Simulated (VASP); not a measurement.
A convergence study with VASP on BaSnO$_{3}$ (space group no. 221 when undisturbed): a few settings are varied, all else stays as given below, so the limit is that of these other settings. One atom is moved off its site, so that forces are finite.

```
CELL_PARAMETERS angstrom
      4.10764     0.00000     0.00000
      0.00000     4.10764     0.00000
      0.00000     0.00000     4.10764
ATOMIC_POSITIONS crystal
  Ba 0.00000 0.00000 0.01217
  Sn 0.50000 0.50000 0.50000
  O  0.50000 0.00000 0.50000
  O  0.00000 0.50000 0.50000
  O  0.50000 0.50000 0.00000
```

Computed with PBEsol GGA, VASP's PBE PAW potentials (set 64) (plane waves; VASP). The last row used: 400 eV cut-off, 6×6×6 Γ-centred mesh, Fermi-Dirac smearing of 0.020 eV, potentials Ba_sv Sn_d O.

Unless said otherwise, spin-orbit coupling is left out, though it shifts the bands of the heavy elements here.

```
setting      pressure (GPa)  irreducible k-points
-----------  --------------  --------------------
NBANDS = 21           -1.21                    40
NBANDS = 22           -1.18                    40
NBANDS = 23           -1.20                    40
NBANDS = 24           -1.20                    40
NBANDS = 25           -1.19                    40
NBANDS = 27           -1.21                    40
NBANDS = 31           -1.21                    40
NBANDS = 37           -1.20                    40
NBANDS = 53           -1.25                    40
```

**Question.** Going by the table, does the pressure depend on the number of bands?

**Answer.** 
Hardly. It scatters between -1.18 and -1.25 GPa with no steady trend, as the added bands are empty. Such small differences are numerical scatter.

VASP warned of too few bands at NBANDS = 21.

Left out are rungs that failed or repeat a setting and relaxations that didn't move; long series are thinned to 24 rows.

The structure is a typed BaSnO3 crystal (space group no. 221). The cell was not relaxed at this level, it is distorted from the ideal structure.
